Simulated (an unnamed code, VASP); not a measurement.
## Os4C: VASP beside the unnamed code

```xyz
5
Lattice="4.4623 0.0000 0.0000 0.0000 4.4623 0.0000 0.0000 0.0000 4.4623" Properties=species:S:1:pos:R:3 pbc="T T T"
Os    2.2311    0.0000    0.0000
Os    0.0000    2.2311    0.0000
Os    0.0000    0.0000    2.2311
Os    2.2311    2.2311    2.2311
C     0.0000    0.0000    0.0000
```

Alike in both runs: task relaxation of cell and atoms; functional PBE; k mesh 4 × 4 × 4; occupations gaussian, width 0.1 eV; no spin polarisation.

```csv
,VASP,unnamed code
version,VASP 6.6.1,unnamed code
potentials or method,"VASP PAW PBE potentials, release 64 (Os, C)","scalar-relativistic, plane waves, PAW"
plane-wave cutoff (eV),600,420
valence electrons in the cell,36,68
```

|  | VASP | unnamed code | unnamed code less VASP |
| --- | --- | --- | --- |
| gap on the k mesh at the Fermi level, each at its own relaxed structure (eV) | none | none | - |
| relaxed volume (Å³/atom) | 13.17 | 13.10 | -0.069 |
| relaxed cell length with the largest relative difference (Å) | 4.038 | 4.031 | -0.0071 |
| energy change over the relaxation (meV/atom) | -1003 | -1020 | -17.4 |

A gap of «none» marks a metal or a gap that the smearing closes. The two sets of potentials don't hold the same shells in valence.

Caveats: the volume moved by over 15 % (VASP). The runs have no spin-orbit coupling, so splittings on Os are missing.

Run times:

|  | VASP | unnamed code |
| --- | --- | --- |
| wall time | not given | 6.9 s |
| run on | 1 core | 1 thread |
| processor | AMD EPYC 9R45 (Zen 5) | Intel Xeon Platinum 8488C (Sapphire Rapids) |
| launch command | `mpirun -np 1 vasp_std > vasp.out` | `dft run input.yaml --threads 1 --pin off --max-ram 2560MiB --backend cpu --events-out ev --progress --plain --runs-dir out` |

Each time is that of a single run on a host shared with other jobs, which can slow it. The unnamed code's time covers its whole relaxation, of 5 steps. The unnamed code was a development build. These times show the scale of the cost.
